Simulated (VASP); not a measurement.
# FeBr3 (Pm-3m) in VASP: a series of runs, part 2 of 2

VASP 6.6.1.

## (4) Single point, PBEsol, collinear spin, ferromagnetic start (30.64 Å³/atom)

This run uses another cell than the first one, of 30.64 Å³/atom.

Input file INCAR:

```
SYSTEM = FeBr3
  PREC = Accurate
  ENCUT = 520
  EDIFF = 1E-6
  ISMEAR = 0
  SIGMA = 0.05
  LREAL = .FALSE.
  LASPH = .TRUE.
  NELM = 150
  ALGO = Normal
  ISIF = 2
  LWAVE = .FALSE.
  LCHARG = .FALSE.
  ISPIN = 2
  MAGMOM = 3.39 0 0 0
  LORBIT = 11
  LMAXMIX = 4
  GGA = PS
  NBANDS = 26
```

Input file KPOINTS:

```
regular mesh
0
G
  6 6 6
  0 0 0
```

Input file POSCAR:

```
FeBr3
1.0
    4.9674524657      0.0000000000      0.0000000000
    0.0000000000      4.9674524657      0.0000000000
    0.0000000000      0.0000000000      4.9674524657
Fe Br
1 3
Direct
    0.0000000000      0.0000000000      0.0000000000
    0.5000000000      0.0000000000      0.0000000000
    0.0000000000      0.0000000000      0.5000000000
    0.0000000000      0.5000000000      0.0000000000
```

Potentials or basis: VASP PAW PBE potentials, release 64 (Fe, Br).

Command:

```
cat potpaw_PBE.64/Fe/POTCAR potpaw_PBE.64/Br/POTCAR > POTCAR
mpirun -np 1 vasp_std > vasp.out
```

OUTCAR:

```text
SYSTEM = FeBr3
   PREC = Accurate
   ENCUT = 520
   EDIFF = 1E-6
   ISMEAR = 0
   LREAL = .FALSE.
   LASPH = .TRUE.
   NELM = 150
   ISIF = 2
   ISPIN = 2
   LORBIT = 11
   GGA = PS

 ion  position               nearest neighbor table
   1  0.000  0.000  0.000-   2 2.48   3 2.48   4 2.48   3 2.48   4 2.48   2 2.48
   2  0.500  0.000  0.000-   1 2.48   1 2.48
   3  0.000  0.000  0.500-   1 2.48   1 2.48
   4  0.000  0.500  0.000-   1 2.48   1 2.48

  LATTYP: Found a simple cubic cell.
 ALAT       =     4.9674524657

  Lattice vectors:

 A1 = (   4.9674524657,   0.0000000000,   0.0000000000)
 A2 = (   0.0000000000,   4.9674524657,   0.0000000000)
 A3 = (   0.0000000000,   0.0000000000,   4.9674524657)

Analysis of symmetry for initial positions (statically):
=====================================================================
 Subroutine PRICEL returns:
 Original cell was already a primitive cell.

 Routine SETGRP: Setting up the symmetry group for a
 simple cubic supercell.

 Subroutine GETGRP returns: Found 48 space group operations
 (whereof 48 operations were pure point group operations)
 out of a pool of 48 trial point group operations.

The static configuration has the point symmetry O_h .

Analysis of symmetry for dynamics (positions and initial velocities):
=====================================================================
 Subroutine PRICEL returns:
 Original cell was already a primitive cell.

 Routine SETGRP: Setting up the symmetry group for a
 simple cubic supercell.

 Subroutine GETGRP returns: Found 48 space group operations
 (whereof 48 operations were pure point group operations)
 out of a pool of 48 trial point group operations.

The dynamic configuration has the point symmetry O_h .

Analysis of structural, dynamic, and magnetic symmetry:
=====================================================================
 Subroutine PRICEL returns:
 Original cell was already a primitive cell.

 Routine SETGRP: Setting up the symmetry group for a
 simple cubic supercell.

 Subroutine GETGRP returns: Found 48 space group operations
 (whereof 48 operations were pure point group operations)
 out of a pool of 48 trial point group operations.

The overall configuration has the point symmetry O_h .

 Subroutine INISYM returns: Found 48 space group operations
 (whereof 48 operations are pure point group operations),
 and found     1 'primitive' translations

----------------------------------------------------------------------------------------

                                     Primitive cell

  volume of cell :     122.5748

  direct lattice vectors                    reciprocal lattice vectors
     4.967452466  0.000000000  0.000000000     0.201310432  0.000000000  0.000000000
     0.000000000  4.967452466  0.000000000     0.000000000  0.201310432  0.000000000
     0.000000000  0.000000000  4.967452466     0.000000000  0.000000000  0.201310432

  length of vectors
     4.967452466  4.967452466  4.967452466     0.201310432  0.201310432  0.201310432

  position of ions in fractional coordinates (direct lattice)
     0.000000000  0.000000000  0.000000000
     0.500000000  0.000000000  0.000000000
     0.000000000  0.000000000  0.500000000
     0.000000000  0.500000000  0.000000000
[... 72 lines left out ...]
   ENCUT  =  520.0 eV  38.22 Ry    6.18 a.u.   9.24  9.24  9.24*2*pi/ulx,y,z
   NELM   =    150;   NELMIN=  2; NELMDL= -5     # of ELM steps
   EDIFF  = 0.1E-05   stopping-criterion for ELM
   LREAL  =      F    real-space projection
   EDIFFG = 0.1E-04   stopping-criterion for IOM
   NSW    =      0    number of steps for IOM
   IBRION =     -1    ionic relax: 0-MD 1-quasi-New 2-CG
   NFREE  =      0    steps in history (QN), initial steepest desc. (CG)
   ISIF   =      2    stress and relaxation
   ISYM   =      2    0-nonsym 1-usesym 2-fastsym
   POTIM  = 0.5000    time-step for ionic-motion
   TEBEG  =    0.0;   TEEND  =   0.0 temperature during run
   PSTRESS=    0.0 pullay stress
   NELECT =      29.0000    total number of electrons
   NUPDOWN=      -1.0000    fix difference up-down
   EMIN   =  10.00;   EMAX   =-10.00  energy-range for DOS
   EFERMI =   0.00;   METHOD = LEGACY
   ISMEAR =     0;   SIGMA  =   0.05  broadening in eV -4-tet -1-fermi 0-gaus
   EFERMI_NEDOS =   21; number of points for ismear=-14 and -15
   IALGO  =     38    algorithm
   IMIX   =      4    mixing-type and parameters
     AMIX     =   0.40;   BMIX     =  1.00
     AMIX_MAG =   1.60;   BMIX_MAG =  1.00
  volume/ion in A,a.u.               =      30.64       206.79
  Fermi-wavevector in a.u.,A,eV,Ry     =   1.012528  1.913401 13.948873  1.025213
  Thomas-Fermi vector in A             =   2.145643
   LORBIT       =     11    0 simple, 1 ext, 2 COOP (PROOUT), +10 PAW based schemes
   GGA     = PS    functional components
   LHFCALC =     F    Hartree Fock is set to
   AEXX    =    0.0000 exact exchange contribution
   IVDW    =     0    specifies the selected vdW correction
   LEPSILON=     F    determine dielectric tensor
   LRPA    =     F    only Hartree local field effects (RPA)
 spin polarized calculation
 Gauss-broadening in eV      SIGMA  =   0.05
  energy-cutoff  :      520.00
  volume of cell :      122.57
 maximum number of plane-waves:      3362
 NGX is ok and might be reduce to    40
   NGX = 19   NGY = 19   NGZ = 19

 number of electron      29.0000000 magnetization       3.7507906

 Free energy of the ion-electron system (eV)
  ---------------------------------------------------
  ext. energy  EPLUGINS =         0.00000000
  ---------------------------------------------------
  free energy    TOTEN  =       -15.15598635 eV

  energy without entropy =      -15.14897368  energy(sigma->0) =      -15.15248001

 E-fermi :  -0.0179     XC(G=0):  -8.0240

 val. band max:       -0.0486179088   @ k =   0.1667   0.1667   0.0000
 cond. band min:      -0.0152189964   @ k =   0.3333   0.1667   0.1667
 fundamental gap:      0.0333989124
 Fermi energy:        -0.0178995741

 spin component 1

 k-point     1 :       0.0000    0.0000    0.0000
  band No.  band energies     occupation
      1     -15.1715      1.00000
      2     -14.0459      1.00000
      3     -14.0459      1.00000
      4      -4.3617      1.00000
      5      -4.3617      1.00000
      6      -4.3617      1.00000
[... 569 lines left out ...]
     25      11.0392      0.00000
     26      11.0395      0.00000
 Fermi energy:        -0.0178995741

 spin component 2

 k-point     1 :       0.0000    0.0000    0.0000
  band No.  band energies     occupation
      1     -15.0102      1.00000
      2     -13.8755      1.00000
      3     -13.8755      1.00000
      4      -4.2030      1.00000
      5      -4.2030      1.00000
      6      -4.2030      1.00000
[... 569 lines left out ...]
     25      11.2818      0.00000
     26      11.2818      0.00000

------------------------ aborting loop because EDIFF is reached ----------------------------------------

  FORCE on cell =-STRESS in cart. coord.  units (eV):
  Direction    XX          YY          ZZ          XY          YZ          ZX
  --------------------------------------------------------------------------------------
  -------------------------------------------------------------------------------------
  Total       -0.5255174     -0.5255174     -0.5255174     -0.0000000      0.0000000      0.0000000
  in kB       -6.8690474     -6.8690474     -6.8690474     -0.0000000      0.0000000      0.0000000
  external PRESSURE =      -6.8690474 kB  Pullay stress =       0.0000000 kB

 VOLUME and BASIS-vectors are now :
 -----------------------------------------------------------------------------
  energy-cutoff  :      520.00
  volume of cell :      122.57
      direct lattice vectors                 reciprocal lattice vectors
     4.967452466  0.000000000  0.000000000     0.201310432  0.000000000  0.000000000
     0.000000000  4.967452466  0.000000000     0.000000000  0.201310432  0.000000000
     0.000000000  0.000000000  4.967452466     0.000000000  0.000000000  0.201310432

 POSITION                                       TOTAL-FORCE (eV/Angst)
 -----------------------------------------------------------------------------------
      0.00000      0.00000      0.00000         0.000000      0.000000      0.000000
      2.48373      0.00000      0.00000         0.000000      0.000000      0.000000
      0.00000      0.00000      2.48373         0.000000      0.000000      0.000000
      0.00000      2.48373      0.00000         0.000000      0.000000      0.000000
 -----------------------------------------------------------------------------------
    total drift:                                0.000000      0.000000     -0.000000

  FREE ENERGIE OF THE ION-ELECTRON SYSTEM (eV)
  ---------------------------------------------------
  free  energy   TOTEN  =       -15.1559863507 eV

  energy  without entropy=      -15.1489736756  energy(sigma->0) =      -15.15248001

 total charge

# of ion       s       p       d       tot
------------------------------------------
    1        0.330   0.372   6.050   6.752
    2        1.609   3.190   0.023   4.821
    3        1.609   3.190   0.023   4.821
    4        1.609   3.190   0.023   4.821
--------------------------------------------------
tot          5.155   9.941   6.118  21.215

 magnetization (x)

# of ion       s       p       d       tot
------------------------------------------
    1        0.039   0.033   3.050   3.122
    2        0.011   0.115   0.004   0.130
    3        0.011   0.115   0.004   0.130
    4        0.011   0.115   0.004   0.130
--------------------------------------------------
tot          0.072   0.379   3.061   3.512
```

OSZICAR:

```text
N       E                     dE             d eps       ncg     rms          rms(c)
DAV:   1     0.218300590287E+03    0.21830E+03   -0.11462E+04  2080   0.963E+02
DAV:   2     0.774957502265E+01   -0.21055E+03   -0.19210E+03  2170   0.217E+02
DAV:   3    -0.182259643357E+02   -0.25976E+02   -0.25424E+02  2734   0.871E+01
DAV:   4    -0.188931052839E+02   -0.66714E+00   -0.66576E+00  2454   0.162E+01
DAV:   5    -0.189064990528E+02   -0.13394E-01   -0.13386E-01  2710   0.229E+00    0.180E+01
DAV:   6    -0.239898860495E+02   -0.50834E+01   -0.93909E+01  2342   0.759E+01    0.504E+01
DAV:   7    -0.155181990692E+02    0.84717E+01   -0.37322E+01  2382   0.776E+01    0.911E+00
DAV:   8    -0.151397095143E+02    0.37849E+00   -0.20601E+00  2920   0.198E+01    0.319E+00
DAV:   9    -0.151804639816E+02   -0.40754E-01   -0.32222E-01  3008   0.500E+00    0.292E+00
DAV:  10    -0.151547974086E+02    0.25667E-01   -0.90249E-02  2746   0.466E+00    0.798E-01
DAV:  11    -0.151562157026E+02   -0.14183E-02   -0.83684E-03  2314   0.642E-01    0.410E-01
DAV:  12    -0.151558907814E+02    0.32492E-03   -0.84510E-04  2366   0.190E-01    0.226E-01
DAV:  13    -0.151560036689E+02   -0.11289E-03   -0.24375E-04  2380   0.154E-01    0.112E-01
DAV:  14    -0.151560264133E+02   -0.22744E-04   -0.83086E-05  2322   0.706E-02    0.103E-01
DAV:  15    -0.151559859788E+02    0.40434E-04   -0.69434E-05  2874   0.122E-01    0.355E-02
DAV:  16    -0.151559863507E+02   -0.37186E-06   -0.79948E-06  2512   0.237E-02
   1 F= -.15155986E+02 E0= -.15152480E+02  d E =-.701268E-02  mag=     3.7506
```

It took 2.6 min on 1 thread of Intel Xeon Platinum 8375C at 2.90GHz (Ice Lake), shared host; peak memory 0.33 GiB.

Results:

| Quantity | Value |
| --- | --- |
| Free energy | -15.1560 eV |
| Pressure | -0.7 GPa |
| Net moment | 3.75 μB per cell |
| Site moments | Fe +3.12; Br +0.13 μB |
| Valence electrons inside the program's atomic spheres | Fe 6.75; Br 4.82 |

Levels at points of the mesh, in eV from the Fermi level:
Spin up:
| k point | band 12 | band 13 | band 14 | band 15 | band 16 | band 17 | band 18 | band 19 | band 20 | band 21 |
| --- | --- | --- | --- | --- | --- | --- | --- | --- | --- | --- |
| (0.00, 0.00, 0.00) | -1.31 | -1.31 | -1.31 | -0.94 | -0.94 | -0.94 | 2.23 | 5.20 | 7.92 | 7.92 |
| (0.50, 0.00, 0.00) | -1.58 | -1.56 | -1.23 | -1.23 | -1.08 | -1.08 | 5.71 | 7.05 | 7.20 | 8.64 |
| (0.50, 0.50, 0.00) | -1.98 | -1.93 | -1.21 | -1.21 | -0.26 | 0.94 | 7.01 | 7.01 | 7.87 | 8.11 |
| (0.50, 0.50, 0.50) | -1.90 | -0.25 | -0.25 | -0.25 | 0.95 | 0.95 | 5.82 | 5.91 | 5.91 | 5.91 |
Spin down:
```tsv
k point	band 9	band 10	band 11	band 12	band 13	band 14	band 15	band 16
(0.00, 0.00, 0.00)	-1.13	-0.78	-0.78	-0.78	-0.47	-0.47	-0.47	-0.12
(0.50, 0.00, 0.00)	-2.22	-1.38	-0.91	-0.91	-0.46	-0.12	0.50	0.50
(0.50, 0.50, 0.00)	-2.23	-1.80	-1.80	-0.06	0.14	0.50	0.51	0.51
(0.50, 0.50, 0.50)	-3.49	-0.05	-0.05	-0.05	0.51	0.51	0.51	2.72
```

Caveat: the PAW data sets were made with another functional, which shifts forces and pressure a little; semilocal functionals often make such compounds metallic where correlation or magnetic order opens a gap, which also shifts bond lengths.

## (5) Single point, PBEsol, collinear spin, ferromagnetic start (31.24 Å³/atom)

This run uses another cell than the first one, of 31.24 Å³/atom.

Input file INCAR:

```
  ALGO = Normal
  EDIFF = 1E-6
  ENCUT = 520
  GGA = PS
  ISIF = 2
  ISMEAR = 0
  ISPIN = 2
  LASPH = T
  LCHARG = T
  LELF = T
  LMAXMIX = 4
  LORBIT = 11
  LREAL = F
  LVHAR = T
  LWAVE = F
  MAGMOM = 3.41 0 0 0
  NBANDS = 26
  NELM = 150
  PREC = Accurate
  SIGMA = 0.05
```

Input file KPOINTS:

```
k-points
0
Gamma
  6 6 6
```

Input file POSCAR:

```
FeBr3
1.0
    4.9997095544      0.0000000000      0.0000000000
    0.0000000000      4.9997095544      0.0000000000
    0.0000000000      0.0000000000      4.9997095544
Fe Br
1 3
Direct
    0.0000000000      0.0000000000      0.0000000000
    0.5000000000      0.0000000000      0.0000000000
    0.0000000000      0.0000000000      0.5000000000
    0.0000000000      0.5000000000      0.0000000000
```

Potentials or basis: VASP PAW PBE potentials, release 64 (Fe, Br).

Command:

```
cat potpaw_PBE.64/Fe/POTCAR potpaw_PBE.64/Br/POTCAR > POTCAR
mpirun -np 1 vasp_std > vasp.out
```

OUTCAR:

```text
EDIFF = 1E-6
   ENCUT = 520
   GGA = PS
   ISIF = 2
   ISMEAR = 0
   ISPIN = 2
   LASPH = T
   LORBIT = 11
   LREAL = F
   NELM = 150
   PREC = Accurate

 ion  position               nearest neighbor table
   1  0.000  0.000  0.000-   2 2.50   3 2.50   4 2.50   3 2.50   4 2.50   2 2.50
   2  0.500  0.000  0.000-   1 2.50   1 2.50
   3  0.000  0.000  0.500-   1 2.50   1 2.50
   4  0.000  0.500  0.000-   1 2.50   1 2.50

  LATTYP: Found a simple cubic cell.
 ALAT       =     4.9997095544

  Lattice vectors:

 A1 = (   4.9997095544,   0.0000000000,   0.0000000000)
 A2 = (   0.0000000000,   4.9997095544,   0.0000000000)
 A3 = (   0.0000000000,   0.0000000000,   4.9997095544)

Analysis of symmetry for initial positions (statically):
[... 1357 lines left out ...]
     26      11.0888      0.00000

------------------------ aborting loop because EDIFF is reached ----------------------------------------

  FORCE on cell =-STRESS in cart. coord.  units (eV):
  Direction    XX          YY          ZZ          XY          YZ          ZX
  --------------------------------------------------------------------------------------
  -------------------------------------------------------------------------------------
  Total       -1.1412322     -1.1412322     -1.1412322     -0.0000000     -0.0000000      0.0000000
  in kB      -14.6302002    -14.6302002    -14.6302002     -0.0000000     -0.0000000      0.0000000
  external PRESSURE =     -14.6302002 kB  Pullay stress =       0.0000000 kB

 VOLUME and BASIS-vectors are now :
 -----------------------------------------------------------------------------
  energy-cutoff  :      520.00
  volume of cell :      124.98
      direct lattice vectors                 reciprocal lattice vectors
     4.999709554  0.000000000  0.000000000     0.200011618  0.000000000  0.000000000
     0.000000000  4.999709554  0.000000000     0.000000000  0.200011618  0.000000000
     0.000000000  0.000000000  4.999709554     0.000000000  0.000000000  0.200011618

 POSITION                                       TOTAL-FORCE (eV/Angst)
 -----------------------------------------------------------------------------------
      0.00000      0.00000      0.00000         0.000000      0.000000      0.000000
      2.49985      0.00000      0.00000         0.000000      0.000000      0.000000
      0.00000      0.00000      2.49985         0.000000      0.000000      0.000000
      0.00000      2.49985      0.00000         0.000000      0.000000      0.000000
 -----------------------------------------------------------------------------------
    total drift:                                0.000000      0.000000     -0.000000

  FREE ENERGIE OF THE ION-ELECTRON SYSTEM (eV)
  ---------------------------------------------------
  free  energy   TOTEN  =       -15.1393710772 eV

  energy  without entropy=      -15.1311818357  energy(sigma->0) =      -15.13527646

 total charge

# of ion       s       p       d       tot
------------------------------------------
    1        0.324   0.359   6.033   6.716
    2        1.608   3.186   0.021   4.815
    3        1.608   3.186   0.021   4.815
    4        1.608   3.186   0.021   4.815
--------------------------------------------------
tot          5.149   9.916   6.097  21.162

 magnetization (x)

# of ion       s       p       d       tot
------------------------------------------
    1        0.038   0.032   3.077   3.147
    2        0.011   0.113   0.003   0.127
    3        0.011   0.113   0.003   0.127
    4        0.011   0.113   0.003   0.127
--------------------------------------------------
tot          0.071   0.372   3.086   3.529
```

It took 2.7 min on 1 thread of Intel Xeon Platinum 8375C at 2.90GHz (Ice Lake), shared host; peak memory 0.33 GiB.

Results:

```yaml
Free_energy: -15.1394 eV
Pressure: -1.5 GPa
Net_moment: 3.77 μB per cell
Site_moments: Fe +3.15; Br +0.13 μB
Valence_electrons_inside_the_program's_atomic_spheres: Fe 6.72; Br 4.82
```

Caveat: the PAW data sets were made with another functional, which shifts forces and pressure a little; semilocal functionals often make such compounds metallic where correlation or magnetic order opens a gap, which also shifts bond lengths.

## (6) Summary

| cell | gap on the mesh (eV) | pressure (GPa) | moment (μB) |
| --- | --- | --- | --- |
| a = 4.868 Å, 4 atoms | none | 1.9 | 3.75 |
| a = 4.902 Å, 4 atoms | none | 0.9 | 3.75 |
| a = 4.967 Å, 4 atoms | none | -0.7 | 3.75 |
| a = 5.000 Å, 4 atoms | none | -1.5 | 3.77 |

Alike in all rows: task single point; level PBEsol; potentials or basis VASP PAW PBE potentials, release 64 (Fe, Br); spin collinear, ferromagnetic start; k mesh 6 × 6 × 6; cutoff (eV) 520; smearing gaussian 0.05 eV.

Caveats: the PAW data sets were made with another functional, which shifts forces and pressure a little; semilocal functionals often make such compounds metallic where correlation or magnetic order opens a gap, which also shifts bond lengths.

Absolute energies hang on the potentials; compare differences alone.

The gap in the log of VASP goes by the Fermi energy; the results here count the filled bands.